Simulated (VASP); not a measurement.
# H on Cu(111): binding against coverage, part 8 of 9

Aim: adsorption energy and work function of H on Cu(111) from low coverage to a full layer.

VASP 6.6.1, plane waves and PAW; the level of theory is named at each step.

So far. Step 17 (The vacuum level, cell 3 x 3, k-mesh 6×6×1): The vacuum level lies 4.70 eV above the Fermi level at the upper face; both faces agree, as the slab has next to no dipole. Step 18 (Relaxing the adsorbate, coverage 1/9, k-mesh 6×6×1): The run ended after 7 ionic steps, 0.043 eV below its first step, once the forces on the free atoms met EDIFFG = -0.03.

## Step 19: The vacuum level with the adsorbate, coverage 1/9, k-mesh 6×6×1

Level of this step: PBE; plane waves and PAW (Cu, H) (VASP).

The input, INCAR:

```
SYSTEM = Cu27H
PREC = Normal
ENCUT = 330
EDIFF = 1E-06
NELM = 120
ISMEAR = 1
SIGMA = 0.15
LREAL = Auto
ALGO = Fast
GGA = PE
NBANDS = 176
LASPH = .TRUE.
LORBIT = 11
LWAVE = .FALSE.
LCHARG = .FALSE.
KPAR = 4
NCORE = 2
IDIPOL = 3
LDIPOL = .TRUE.
DIPOL = 0.5 0.5 0.504
LVHAR = .TRUE.
LVACPOTAV = .TRUE.
```

The input, POSCAR:

```
Cu27H
1.0
    7.6968759839      0.0000000000      0.0000000000
    3.8484379920      6.6656901319      0.0000000000
    0.0000000000      0.0000000000     19.1896486165
Cu H
27 1
Selective dynamics
Direct
    0.1111111100      0.1111111100      0.3908357100  F F F
    0.4444444400      0.1111111100      0.3908357100  F F F
    0.7777777800      0.1111111100      0.3908357100  F F F
    0.1111111100      0.4444444400      0.3908357100  F F F
    0.4444444400      0.4444444400      0.3908357100  F F F
    0.7777777800      0.4444444400      0.3908357100  F F F
    0.1111111100      0.7777777800      0.3908357100  F F F
    0.4444444400      0.7777777800      0.3908357100  F F F
    0.7777777800      0.7777777800      0.3908357100  F F F
    0.8883312833      0.2225010234      0.4978217023  T T T
    0.2225010234      0.2225010234      0.4978217023  T T T
    0.5557791452      0.2217750496      0.4986354059  T T T
    0.8900745448      0.5531842505      0.4990658915  T T T
    0.2217750496      0.5557791452      0.4986354059  T T T
    0.5557791452      0.5557791452      0.4986354059  T T T
    0.8900745448      0.8900745448      0.4990658915  T T T
    0.2225010234      0.8883312833      0.4978217023  T T T
    0.5531842505      0.8900745448      0.4990658915  T T T
    0.9996779465      0.9996779465      0.6081067762  T T T
    0.3339774371      0.9996779465      0.6081067762  T T T
    0.6669057223      0.9995218955      0.6059570110  T T T
    0.9996779465      0.3339774371      0.6081067762  T T T
    0.3343599623      0.3343599623      0.6061473056  T T T
    0.6646134054      0.3343599623      0.6061473056  T T T
    0.9995218955      0.6669057223      0.6059570110  T T T
    0.3343599623      0.6646134054      0.6061473056  T T T
    0.6669057223      0.6669057223      0.6059570110  T T T
    0.1111111100      0.1111111100      0.6545572417  T T T
```

The input, KPOINTS:

```
Automatic mesh
0
Gamma
6 6 1
0 0 0
```

Potentials, in the order of the species: Cu and H (PBE family, release 64).

Launch:

```
$ mpirun -np 8 vasp_std
```

The log of the run:

```text
[... set-up lines as in an earlier step ...]
 entering main loop
       N       E                     dE             d eps       ncg     rms          rms(c)
DAV:   1     0.246215009763E+04    0.24622E+04   -0.97283E+04  2480   0.148E+03
DAV:   2     0.160538027145E+03   -0.23016E+04   -0.22326E+04  2464   0.388E+02
DAV:   3    -0.103143375760E+03   -0.26368E+03   -0.24466E+03  2592   0.184E+02
DAV:   4    -0.117385233937E+03   -0.14242E+02   -0.13866E+02  2736   0.561E+01
[...]
RMM:  26    -0.959857378248E+02   -0.11972E-04   -0.13257E-06  1678   0.380E-03    0.302E-03
RMM:  27    -0.959857389813E+02   -0.11566E-05   -0.27818E-07  1504   0.243E-03    0.292E-03
RMM:  28    -0.959857394599E+02   -0.47860E-06   -0.10559E-07  1450   0.158E-03
 [... a notice as in an earlier step ...]

   1 F= -.95985739E+02 E0= -.95966500E+02  d E =-.577177E-01
```

Elapsed: 7 min, on 8 MPI ranks of AMD EPYC 7R13 (Zen 3), shared host; peak memory 2.9 GiB; 54 min of CPU time.

From OUTCAR (step 19):

```text
  Total       -7.6413468     -7.6413468      0.2603743     -0.0000000      0.0000000     -0.0000000
  in kB      -12.4352310    -12.4352310      0.4237230     -0.0000000      0.0000000     -0.0000000
  external PRESSURE =      -8.1489130 kB  Pullay stress =       0.0000000 kB

 POSITION                                       TOTAL-FORCE (eV/Angst)
 -----------------------------------------------------------------------------------
      1.28281      0.74063      7.50000        -0.000000     -0.000000     -0.034324
      3.84844      0.74063      7.50000         0.035906     -0.020463     -0.040812
      6.41406      0.74063      7.50000        -0.035906     -0.020463     -0.040812
      2.56563      2.96253      7.50000         0.000231      0.041327     -0.040812
      5.13125      2.96253      7.50000        -0.000000     -0.000000      0.022063
      7.69688      2.96253      7.50000        -0.000231      0.041327     -0.040812
      3.84844      5.18443      7.50000        -0.035675     -0.020864     -0.040812
      6.41406      5.18443      7.50000         0.035675     -0.020864     -0.040812
      8.97969      5.18443      7.50000        -0.000000     -0.000000      0.141201
      7.69366      1.48312      9.55302         0.002316     -0.001337      0.013459
      2.56884      1.48312      9.55302        -0.002316     -0.001337      0.013459
      5.13125      1.47828      9.56864         0.000000      0.006886     -0.007991
      8.97969      3.68735      9.57690         0.000000      0.008631      0.001397
      3.84586      3.70465      9.56864         0.005964     -0.003443     -0.007991
[...]
-----------------------------------------------------------------------------------
    total drift:                               -0.000092     -0.000053      0.060952

  FREE ENERGIE OF THE ION-ELECTRON SYSTEM (eV)
  ---------------------------------------------------
  free  energy   TOTEN  =       -95.9857394599 eV

  energy  without entropy=      -95.9280217842  energy(sigma->0) =      -95.96650023

[... 2 parts as in an earlier step ...]

[... 1 further part left out ...]
[key lines of the parts left out:]
E-fermi :  -0.6873
```

Zero at the Fermi level. The planar average of the electrostatic potential by height:

| height (Å) | planar average of the electrostatic potential (eV) |
| --- | --- |
| 0.0 | 4.76 |
| 0.5 | 4.76 |
| 1.0 | 4.76 |
| 1.5 | 4.76 |
| 2.0 | 4.76 |
| 2.5 | 4.76 |
| 3.0 | 4.76 |
| 3.5 | 4.76 |
| 4.0 | 4.76 |
| 4.5 | 4.75 |
| 5.0 | 4.70 |
| 5.5 | 4.52 |
| 6.0 | 3.87 |
| 6.5 | 1.77 |
| 7.0 | -8.02 |
| 7.5 | -14.8 |
| 8.0 | -8.09 |
| 8.5 | 0.223 |
| 9.0 | -6.77 |
| 9.5 | -14.8 |
| 10.0 | -9.71 |
| 10.5 | -0.154 |
| 11.0 | -4.86 |
| 11.5 | -14.2 |
| 12.0 | -11.2 |
| 12.5 | -0.454 |
| 13.0 | 3.33 |
| 13.5 | 4.38 |
| 14.0 | 4.66 |
| 14.5 | 4.73 |
| 15.0 | 4.75 |
| 15.5 | 4.75 |
| 16.0 | 4.76 |
| 16.5 | 4.76 |
| 17.0 | 4.76 |
| 17.5 | 4.76 |
| 18.0 | 4.76 |
| 18.5 | 4.76 |
| 19.0 | 4.76 |

At the end the adsorbate's closest contact with the slab is H-Cu at 1.73 Å, 1.49 Å to the side of the slab's atom, and its lowest atom lies 0.89 Å above the highest atom of the slab.

The vacuum level lies 4.76 eV above the Fermi level at the upper face; both faces agree, as the slab has next to no dipole.

The program found no field-free point at its default tolerance, and its printed vacuum level lies off the flat part of the planar average, by -0.02 eV at the upper face; the levels here are read from the flat part.

## Step 20: Relaxing the adsorbate, coverage 2/9, k-mesh 6×6×1

System of this step: Cu27H2 (Cu(111)). The cell holds 29 atoms: 27 Cu and 2 H. Its edges and angles: a = 7.697 Å, b = 7.697 Å, c = 19.190 Å, α = 90.0°, β = 90.0°, γ = 60.0°. It derives from Cu. 2 H over fcc sites of a 3 x 3 cell of Cu(111). Vacuum lies along c.

The input, INCAR:

```
SYSTEM = Cu27H2
PREC = Normal
ENCUT = 330
EDIFF = 1E-05
NELM = 120
ISMEAR = 1
SIGMA = 0.15
LREAL = Auto
ALGO = Fast
GGA = PE
NBANDS = 176
LASPH = .TRUE.
LORBIT = 11
LWAVE = .FALSE.
LCHARG = .FALSE.
KPAR = 4
NCORE = 2
IBRION = 2
NSW = 45
ISIF = 2
EDIFFG = -0.03
POTIM = 0.4
MAXMIX = 40
IDIPOL = 3
LDIPOL = .TRUE.
DIPOL = 0.5 0.5 0.509
```

The input, POSCAR:

```
Cu27H2
1.0
    7.6968759839      0.0000000000      0.0000000000
    3.8484379920      6.6656901319      0.0000000000
    0.0000000000      0.0000000000     19.1896486165
Cu H
27 2
Selective dynamics
Direct
    0.1111111100      0.1111111100      0.3908357100  F F F
    0.4444444400      0.1111111100      0.3908357100  F F F
    0.7777777800      0.1111111100      0.3908357100  F F F
    0.1111111100      0.4444444400      0.3908357100  F F F
    0.4444444400      0.4444444400      0.3908357100  F F F
    0.7777777800      0.4444444400      0.3908357100  F F F
    0.1111111100      0.7777777800      0.3908357100  F F F
    0.4444444400      0.7777777800      0.3908357100  F F F
    0.7777777800      0.7777777800      0.3908357100  F F F
    0.8888888900      0.2222222200      0.4989249600  T T T
    0.2222222200      0.2222222200      0.4989249600  T T T
    0.5555555600      0.2222222200      0.4989249600  T T T
    0.8888888900      0.5555555600      0.4989249600  T T T
    0.2222222200      0.5555555600      0.4989249600  T T T
    0.5555555600      0.5555555600      0.4989249600  T T T
    0.8888888900      0.8888888900      0.4989249600  T T T
    0.2222222200      0.8888888900      0.4989249600  T T T
    0.5555555600      0.8888888900      0.4989249600  T T T
    0.0000000000      0.0000000000      0.6069573700  T T T
    0.3333333300      0.0000000000      0.6069573700  T T T
    0.6666666700      0.0000000000      0.6069573700  T T T
    0.0000000000      0.3333333300      0.6069573700  T T T
    0.3333333300      0.3333333300      0.6069573700  T T T
    0.6666666700      0.3333333300      0.6069573700  T T T
    0.0000000000      0.6666666700      0.6069573700  T T T
    0.3333333300      0.6666666700      0.6069573700  T T T
    0.6666666700      0.6666666700      0.6069573700  T T T
    0.1111111100      0.1111111100      0.6486465200  T T T
    0.4444444400      0.4444444400      0.6486465200  T T T
```

KPOINTS is that of step 19.

Launch:

```
$ mpirun -np 8 vasp_std
```

The log of the run:

```text
[banner, memory and clock lines left out]
running    8 mpi-ranks, on    1 nodes
[...]
LDA part: xc-table for (Slater+PW92), standard interpolation
 POSCAR, INCAR and KPOINTS ok, starting setup
[...]
entering main loop
       N       E                     dE             d eps       ncg     rms          rms(c)
DAV:   1     0.248048740261E+04    0.24805E+04   -0.97321E+04  2464   0.148E+03
DAV:   2     0.162733380851E+03   -0.23178E+04   -0.22477E+04  2464   0.391E+02
DAV:   3    -0.106815013850E+03   -0.26955E+03   -0.25113E+03  2624   0.186E+02
DAV:   4    -0.121582969278E+03   -0.14768E+02   -0.14328E+02  2736   0.563E+01
[...]
RMM:  24    -0.994890604573E+02   -0.34239E-04   -0.33544E-06  1400   0.930E-03    0.356E-03
RMM:  25    -0.994890830172E+02   -0.22560E-04   -0.21029E-06  1393   0.495E-03    0.331E-03
RMM:  26    -0.994890903572E+02   -0.73400E-05   -0.10310E-06  1376   0.429E-03
   1 F= -.99489090E+02 E0= -.99473651E+02  d E =-.994891E+02
[... from here on, the cycles between the ionic steps are left out ...]
   2 F= -.99519236E+02 E0= -.99503599E+02  d E =-.301458E-01
   3 F= -.99536158E+02 E0= -.99520232E+02  d E =-.470672E-01
   4 F= -.99544401E+02 E0= -.99528587E+02  d E =-.824357E-02
   5 F= -.99553400E+02 E0= -.99537840E+02  d E =-.172425E-01
   6 F= -.99554266E+02 E0= -.99538816E+02  d E =-.181080E-01
   7 F= -.99559542E+02 E0= -.99544152E+02  d E =-.527619E-02
   8 F= -.99561299E+02 E0= -.99545948E+02  d E =-.703351E-02
   9 F= -.99561642E+02 E0= -.99546306E+02  d E =-.737656E-02
  10 F= -.99561709E+02 E0= -.99546387E+02  d E =-.744372E-02
  11 F= -.99561683E+02 E0= -.99546353E+02  d E =-.741713E-02
  12 F= -.99561699E+02 E0= -.99546374E+02  d E =-.743327E-02
  13 F= -.99563350E+02 E0= -.99547907E+02  d E =-.165151E-02
  14 F= -.99564513E+02 E0= -.99548896E+02  d E =-.281373E-02
  15 F= -.99564702E+02 E0= -.99549084E+02  d E =-.189156E-03
  16 F= -.99564581E+02 E0= -.99548989E+02  d E =-.688309E-04
  17 F= -.99564328E+02 E0= -.99548739E+02  d E =0.184312E-03
  18 F= -.99564564E+02 E0= -.99548971E+02  d E =-.512110E-04
[...]
reached required accuracy - stopping structural energy minimisation
```

Wall time 39 min (8 MPI ranks); peak memory 3.4 GiB.

Parts of OUTCAR (step 20):

```text
  Total       -5.9504410     -5.9504410      2.1635588     -0.0000000      0.0000000     -0.0000000
  in kB       -9.6835167     -9.6835167      3.5208916     -0.0000000      0.0000000     -0.0000000
  external PRESSURE =      -5.2820473 kB  Pullay stress =       0.0000000 kB

 POSITION                                       TOTAL-FORCE (eV/Angst)
 -----------------------------------------------------------------------------------
      1.28281      0.74063      7.50000        -0.000000     -0.000000      0.154057
      3.84844      0.74063      7.50000         0.004464     -0.045065     -0.065232
      6.41406      0.74063      7.50000        -0.004464     -0.045065     -0.065232
      2.56563      2.96253      7.50000        -0.036795      0.026399     -0.065232
      5.13125      2.96253      7.50000        -0.000000     -0.000000     -0.015455
      7.69688      2.96253      7.50000         0.036795      0.026399     -0.065232
      3.84844      5.18443      7.50000        -0.041260      0.018666     -0.065232
      6.41406      5.18443      7.50000         0.041260      0.018666     -0.065232
      8.97969      5.18443      7.50000        -0.000000     -0.000000      0.116213
      7.68183      1.48995      9.57308        -0.004525      0.002613      0.006655
      2.58067      1.48995      9.57308         0.004525      0.002613      0.006655
      5.13125      1.47728      9.55621        -0.000000     -0.001657      0.022660
      8.97969      3.68753      9.57764        -0.000000     -0.027534      0.004698
      3.84499      3.70515      9.55621        -0.001435      0.000828      0.022660
[...]
-----------------------------------------------------------------------------------
    total drift:                               -0.000073     -0.000042      0.096858

  FREE ENERGIE OF THE ION-ELECTRON SYSTEM (eV)
  ---------------------------------------------------
  free  energy   TOTEN  =       -99.5645637714 eV

  energy  without entropy=      -99.5177867962  energy(sigma->0) =      -99.54897145

[... 3 parts as in an earlier step ...]

[... 1 further part left out ...]
[key lines of the parts left out:]
E-fermi :  -0.7150
```

The run ended after 18 ionic steps, 0.075 eV below its first step, once the forces on the free atoms met EDIFFG = -0.03.

## Step 21: The vacuum level with the adsorbate, coverage 2/9, k-mesh 6×6×1

The input, INCAR:

```
SYSTEM = Cu27H2
PREC = Normal
ENCUT = 330
EDIFF = 1E-06
NELM = 120
ISMEAR = 1
SIGMA = 0.15
LREAL = Auto
ALGO = Fast
GGA = PE
NBANDS = 176
LASPH = .TRUE.
LORBIT = 11
LWAVE = .FALSE.
LCHARG = .FALSE.
KPAR = 4
NCORE = 2
IDIPOL = 3
LDIPOL = .TRUE.
DIPOL = 0.5 0.5 0.51
LVHAR = .TRUE.
LVACPOTAV = .TRUE.
```

The input, POSCAR:

```
Cu27H2
1.0
    7.6968759839      0.0000000000      0.0000000000
    3.8484379920      6.6656901319      0.0000000000
    0.0000000000      0.0000000000     19.1896486165
Cu H
27 2
Selective dynamics
Direct
    0.1111111100      0.1111111100      0.3908357100  F F F
    0.4444444400      0.1111111100      0.3908357100  F F F
    0.7777777800      0.1111111100      0.3908357100  F F F
    0.1111111100      0.4444444400      0.3908357100  F F F
    0.4444444400      0.4444444400      0.3908357100  F F F
    0.7777777800      0.4444444400      0.3908357100  F F F
    0.1111111100      0.7777777800      0.3908357100  F F F
    0.4444444400      0.7777777800      0.3908357100  F F F
    0.7777777800      0.7777777800      0.3908357100  F F F
    0.8862820589      0.2235256355      0.4988668363  T T T
    0.2235256355      0.2235256355      0.4988668363  T T T
    0.5558541570      0.2216250260      0.4979878290  T T T
    0.8900613221      0.5532106959      0.4991045590  T T T
    0.2216250260      0.5558541570      0.4979878290  T T T
    0.5558541570      0.5558541570      0.4979878290  T T T
    0.8900613221      0.8900613221      0.4991045590  T T T
    0.2235256355      0.8862820589      0.4988668363  T T T
    0.5532106959      0.8900613221      0.4991045590  T T T
    0.9997330655      0.9997330655      0.6084589498  T T T
    0.3338671991      0.9997330655      0.6084589498  T T T
    0.6677930120      0.9977473160      0.6053058555  T T T
    0.9997330655      0.3338671991      0.6084589498  T T T
    0.3341395445      0.3341395445      0.6084375242  T T T
    0.6650542410      0.3341395445      0.6084375242  T T T
    0.9977473160      0.6677930120      0.6053058555  T T T
    0.3341395445      0.6650542410      0.6084375242  T T T
    0.6677930120      0.6677930120      0.6053058555  T T T
    0.1111111100      0.1111111100      0.6555645374  T T T
    0.4444444400      0.4444444400      0.6563071884  T T T
```

KPOINTS is that of step 20.

Launch:

```
$ mpirun -np 8 vasp_std
```

The log of the run:

```text
[... set-up lines as in an earlier step ...]
 entering main loop
       N       E                     dE             d eps       ncg     rms          rms(c)
DAV:   1     0.247782488815E+04    0.24778E+04   -0.97291E+04  2464   0.148E+03
DAV:   2     0.161969440801E+03   -0.23159E+04   -0.22468E+04  2464   0.391E+02
DAV:   3    -0.106724332646E+03   -0.26869E+03   -0.24978E+03  2632   0.185E+02
DAV:   4    -0.121551133598E+03   -0.14827E+02   -0.14404E+02  2720   0.564E+01
[...]
RMM:  24    -0.995644832473E+02   -0.48536E-04   -0.35531E-06  1819   0.721E-03    0.347E-03
RMM:  25    -0.995644963203E+02   -0.13073E-04   -0.16026E-06  1691   0.514E-03    0.314E-03
RMM:  26    -0.995645016212E+02   -0.53009E-05   -0.70819E-07  1609   0.344E-03    0.299E-03
WARNING in EDDRMM: call to ZHEGV failed, returncode =   8  4    176
RMM:  27    -0.995645030077E+02   -0.13865E-05   -0.22675E-07  1498   0.204E-03    0.294E-03
RMM:  28    -0.995645037026E+02   -0.69491E-06   -0.95170E-08  1446   0.134E-03
 [... a notice as in an earlier step ...]

   1 F= -.99564504E+02 E0= -.99548921E+02  d E =-.467485E-01
```

The job ended after 5.5 min (8 MPI ranks; peak memory 2.9 GiB).

OUTCAR, selected parts (step 21):

```text
  Total       -7.9778007     -7.9778007      0.0254094     -0.0000000      0.0000000     -0.0000000
  in kB      -12.9827632    -12.9827632      0.0413503     -0.0000000      0.0000000     -0.0000000
  external PRESSURE =      -8.6413920 kB  Pullay stress =       0.0000000 kB

 POSITION                                       TOTAL-FORCE (eV/Angst)
 -----------------------------------------------------------------------------------
      1.28281      0.74063      7.50000         0.000000      0.000000      0.157316
      3.84844      0.74063      7.50000         0.004485     -0.045264     -0.061859
      6.41406      0.74063      7.50000        -0.004485     -0.045264     -0.061859
      2.56563      2.96253      7.50000        -0.036957      0.026516     -0.061859
      5.13125      2.96253      7.50000         0.000000      0.000000     -0.012324
      7.69688      2.96253      7.50000         0.036957      0.026516     -0.061859
      3.84844      5.18443      7.50000        -0.041442      0.018748     -0.061859
      6.41406      5.18443      7.50000         0.041442      0.018748     -0.061859
      8.97969      5.18443      7.50000         0.000000      0.000000      0.119084
      7.68183      1.48995      9.57308        -0.004840      0.002794      0.001231
      2.58067      1.48995      9.57308         0.004840      0.002794      0.001231
      5.13125      1.47728      9.55621        -0.000000     -0.004746      0.022600
      8.97969      3.68753      9.57764        -0.000000     -0.026436      0.009487
      3.84499      3.70515      9.55621        -0.004110      0.002373      0.022600
[...]
-----------------------------------------------------------------------------------
    total drift:                               -0.000079     -0.000046     -0.006191

  FREE ENERGIE OF THE ION-ELECTRON SYSTEM (eV)
  ---------------------------------------------------
  free  energy   TOTEN  =       -99.5645037026 eV

  energy  without entropy=      -99.5177551785  energy(sigma->0) =      -99.54892086

[... 2 parts as in an earlier step ...]

[... 1 further part left out ...]
[key lines of the parts left out:]
E-fermi :  -0.7122
```

Zero at the Fermi level. The planar average of the electrostatic potential by height:

| height (Å) | planar average of the electrostatic potential (eV) |
| --- | --- |
| 0.0 | 4.81 |
| 0.5 | 4.83 |
| 1.0 | 4.83 |
| 1.5 | 4.83 |
| 2.0 | 4.83 |
| 2.5 | 4.83 |
| 3.0 | 4.83 |
| 3.5 | 4.83 |
| 4.0 | 4.83 |
| 4.5 | 4.81 |
| 5.0 | 4.76 |
| 5.5 | 4.58 |
| 6.0 | 3.92 |
| 6.5 | 1.82 |
| 7.0 | -7.99 |
| 7.5 | -14.7 |
| 8.0 | -8.06 |
| 8.5 | 0.266 |
| 9.0 | -6.69 |
| 9.5 | -14.8 |
| 10.0 | -9.75 |
| 10.5 | -0.117 |
| 11.0 | -4.55 |
| 11.5 | -14.1 |
| 12.0 | -11.5 |
| 12.5 | -0.988 |
| 13.0 | 3.15 |
| 13.5 | 4.37 |
| 14.0 | 4.69 |
| 14.5 | 4.77 |
| 15.0 | 4.79 |
| 15.5 | 4.79 |
| 16.0 | 4.79 |
| 16.5 | 4.79 |
| 17.0 | 4.79 |
| 17.5 | 4.79 |
| 18.0 | 4.79 |
| 18.5 | 4.79 |
| 19.0 | 4.80 |

At the end the adsorbate's closest contact with the slab is H-Cu at 1.73 Å, 1.47 Å to the side of the slab's atom, and its lowest atom lies 0.90 Å above the highest atom of the slab.

The vacuum level lies 4.79 eV above the Fermi level at the upper face; the two faces differ by 0.04 eV, the step that the slab's dipole of -0.011 e·Å makes.

The program found no field-free point at its default tolerance, but its printed level agrees with the flat part of the planar average.

(Continued in part 9 of 9.)

[Lines on the potential files, build, host, timing and source positions are cut from VASP's logs without a mark.]

[Logs are printed without paths, hosts, clocks, repeated set-up lines and the standing remarks that a program may print on its own settings, such as how far it seeks lower states.]

[Hosts, paths, dates, database ids (printed as entryN), source tags and the programs' standing remarks are cut or masked in the printed files.]

[Runs that stopped without an error message from VASP are left out.]

[In band tables of VASP the shares of atoms and orbitals are scaled to a sum of 1 inside the atoms' spheres.]
